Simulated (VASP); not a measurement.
Output of a VASP run:

File OUTCAR:
```
 ion  position               nearest neighbor table
   1  0.000  0.000  0.000-   2 2.23   2 2.23   2 2.23   2 2.23   2 2.23   2 2.23
   2  0.500  0.500  0.500-   1 2.23   1 2.23   1 2.23   1 2.23   1 2.23   1 2.23
  LATTYP: Found a face centered cubic cell.
 ALAT       =     4.4599128236
 Subroutine PRICEL returns:
 Original cell was already a primitive cell.
 Subroutine GETGRP returns: Found 48 space group operations
The static configuration has the point symmetry O_h .
The dynamic configuration has the point symmetry O_h .
 Subroutine INISYM returns: Found 48 space group operations
 Subroutine IBZKPT returns following result:
 Found    145 irreducible k-points:

 Following reciprocal coordinates:
            Coordinates               Weight
  0.000000  0.000000  0.000000      1.000000
  0.062500  0.000000  0.000000      8.000000
  0.125000  0.000000  0.000000      8.000000
  0.187500  0.000000  0.000000      8.000000
  0.250000  0.000000  0.000000      8.000000
  0.312500  0.000000  0.000000      8.000000
  0.375000  0.000000  0.000000      8.000000
  0.437500  0.000000  0.000000      8.000000
  0.500000  0.000000  0.000000      4.000000
  0.062500  0.062500  0.000000      6.000000
  0.125000  0.062500  0.000000     24.000000
  0.187500  0.062500  0.000000     24.000000
  0.250000  0.062500  0.000000     24.000000
  0.312500  0.062500  0.000000     24.000000
  0.375000  0.062500  0.000000     24.000000
  0.437500  0.062500  0.000000     24.000000
  0.500000  0.062500  0.000000     24.000000
 -0.437500  0.062500  0.000000     24.000000
 -0.375000  0.062500  0.000000     24.000000
 -0.312500  0.062500  0.000000     24.000000
 -0.250000  0.062500  0.000000     24.000000
 -0.187500  0.062500  0.000000     24.000000
 -0.125000  0.062500  0.000000     24.000000
 -0.062500  0.062500  0.000000     12.000000
  0.125000  0.125000  0.000000      6.000000
  0.187500  0.125000  0.000000     24.000000
  0.250000  0.125000  0.000000     24.000000
  0.312500  0.125000  0.000000     24.000000
  0.375000  0.125000  0.000000     24.000000
  0.437500  0.125000  0.000000     24.000000
  0.500000  0.125000  0.000000     24.000000
 -0.437500  0.125000  0.000000     24.000000
 -0.375000  0.125000  0.000000     24.000000
 -0.312500  0.125000  0.000000     24.000000
 -0.250000  0.125000  0.000000     24.000000
 -0.187500  0.125000  0.000000     24.000000
 -0.125000  0.125000  0.000000     12.000000
  0.187500  0.187500  0.000000      6.000000
  0.250000  0.187500  0.000000     24.000000
  0.312500  0.187500  0.000000     24.000000
   k-points           NKPTS =    145   k-points in BZ     NKDIM =    145   number of bands    NBANDS=     12
   number of dos      NEDOS =    601   number of ions     NIONS =      2
   total plane-waves  NPLWV =  13824
   dimension x,y,z NGX =    24 NGY =   24 NGZ =   24
   dimension x,y,z NGXF=    48 NGYF=   48 NGZF=   48
   ions per type =               1   1
   PREC   = accura    normal or accurate (medium, high low for compatibility)
   ISTART =      0    job   : 0-new  1-cont  2-samecut
   ICHARG =      2    charge: 1-file 2-atom 10-const
   ISPIN  =      1    spin polarized calculation?
   LNONCOLLINEAR =      F non collinear calculations
   LSORBIT =      F    spin-orbit coupling
   INIWAV =      1    electr: 0-lowe 1-rand  2-diag
   ENCUT  =  520.0 eV  38.22 Ry    6.18 a.u.   5.86  5.86  5.86*2*pi/ulx,y,z
   NELM   =    100;   NELMIN=  2; NELMDL= -5     # of ELM steps
   EDIFF  = 0.1E-06   stopping-criterion for ELM
   LREAL  =      F    real-space projection
   NLSPLINE    = F    spline interpolate recip. space projectors
   LMAXMIX     =    4 max onsite mixed and CHGCAR
   VOSKOWN=      0    Vosko Wilk Nusair interpolation
   EDIFFG = 0.1E-05   stopping-criterion for IOM
   NSW    =      0    number of steps for IOM
   NBLOCK =      1;   KBLOCK =      1    inner block; outer block
   IBRION =     -1    ionic relax: 0-MD 1-quasi-New 2-CG
...
```

**OSZICAR**
```
       N       E                     dE             d eps       ncg     rms          rms(c)
DAV:   1     0.153251107512E+03    0.15325E+03   -0.92934E+03  3504   0.142E+03
DAV:   2    -0.115042894084E+02   -0.16476E+03   -0.15754E+03  3968   0.498E+02
DAV:   3    -0.203346666183E+02   -0.88304E+01   -0.86031E+01  4996   0.940E+01
DAV:   4    -0.209127110611E+02   -0.57804E+00   -0.57320E+00  5392   0.241E+01
DAV:   5    -0.209343982264E+02   -0.21687E-01   -0.21661E-01  5204   0.369E+00    0.131E+01
DAV:   6    -0.174356015939E+02    0.34988E+01   -0.17989E+01  5348   0.376E+01    0.392E+00
DAV:   7    -0.173229626533E+02    0.11264E+00   -0.69121E-01  4852   0.896E+00    0.234E+00
DAV:   8    -0.173184417424E+02    0.45209E-02   -0.10758E-01  4648   0.350E+00    0.553E-01
DAV:   9    -0.173168890633E+02    0.15527E-02   -0.17183E-02  4936   0.102E+00    0.284E-01
DAV:  10    -0.173171393563E+02   -0.25029E-03   -0.10725E-03  5036   0.434E-01    0.895E-02
DAV:  11    -0.173170581081E+02    0.81248E-04   -0.35941E-04  4308   0.142E-01    0.246E-02
DAV:  12    -0.173170615270E+02   -0.34189E-05   -0.23849E-05  5032   0.692E-02    0.590E-03
DAV:  13    -0.173170611065E+02    0.42050E-06   -0.67126E-07  5136   0.691E-03    0.461E-03
DAV:  14    -0.173170608655E+02    0.24103E-06   -0.35260E-07  3832   0.100E-02    0.101E-03
DAV:  15    -0.173170609834E+02   -0.11786E-06   -0.30621E-08  2300   0.275E-03    0.350E-04
DAV:  16    -0.173170610513E+02   -0.67963E-07   -0.65665E-09  2180   0.147E-03
   1 F= -.17317061E+02 E0= -.17317061E+02  d E =0.000000E+00
```

OUTCAR:
```
------------------------ aborting loop because EDIFF is reached ----------------------------------------
  FORCE on cell =-STRESS in cart. coord.  units (eV):
  Direction    XX          YY          ZZ          XY          YZ          ZX
  --------------------------------------------------------------------------------------
  Total        0.0028374      0.0028374      0.0028374      0.0000000      0.0000000     -0.0000000
  in kB        0.2049768      0.2049768      0.2049768      0.0000000      0.0000000     -0.0000000
  external PRESSURE =       0.2049768 kB  Pullay stress =       0.0000000 kB
  volume of cell :       22.18
      direct lattice vectors                 reciprocal lattice vectors
     0.000000000  2.229956412  2.229956412    -0.224219629  0.224219629  0.224219629
     2.229956412  0.000000000  2.229956412     0.224219629 -0.224219629  0.224219629
     2.229956412  2.229956412  0.000000000     0.224219629  0.224219629 -0.224219629
  FREE ENERGIE OF THE ION-ELECTRON SYSTEM (eV)
  ---------------------------------------------------
  free  energy   TOTEN  =       -17.3170610513 eV

  energy  without entropy=      -17.3170610513  energy(sigma->0) =      -17.31706105

 total charge

# of ion       s       p       d       tot
------------------------------------------
    1        2.167   6.085   2.410  10.662
    2        0.882   1.535   0.000   2.418
--------------------------------------------------
tot          3.049   7.620   2.410  13.080
```
(Selected blocks of OUTCAR.)

POSCAR:
```
NbC
1
   -0.0000000000     2.2299564118     2.2299564118
    2.2299564118     0.0000000000     2.2299564118
    2.2299564118     2.2299564118     0.0000000000
Nb C
1 1
Direct
  0.0000000000   0.0000000000   0.0000000000
  0.5000000000   0.5000000000   0.5000000000
```

**Question.** Reconstruct the remaining input files.

**Answer.** One answer among several that fit: the input of the run itself, vdW-DF-cx, plane waves, VASP's PBE PAW potentials (set 64).

INCAR:
```
PREC = Accurate
LWAVE = .FALSE.
LASPH = .TRUE.   ! aspherical one-centre terms
LORBIT = 11
LREAL = .FALSE.
ENCUT = 520   ! plane-wave cut-off (eV)
LMAXMIX = 4   ! l cut-off of mixed one-centre charges
LUSE_VDW = .TRUE.
NELM = 100
ISMEAR = -5   ! tetrahedra, Bloechl
EDIFF = 1E-7   ! SCF stop (eV)
AGGAC = 0.0
SYSTEM = NbC
LCHARG = .TRUE.
ISIF = 2   ! forces and stress, cell fixed
NEDOS = 601   ! DOS grid
GGA = CX
ALGO = Normal
```

File KPOINTS:
```
Automatic mesh
0
gamma
16 16 16
```

POTCAR, in this order: Nb_sv C (PBE.64 set). Program: vasp_std.

For a metal the tetrahedron method with Blöchl corrections gives inexact stress and forces.

The compound is NbC in the rock salt structure. It was relaxed first. The electron count is odd and the run is not spin-polarised, which forces a metal.
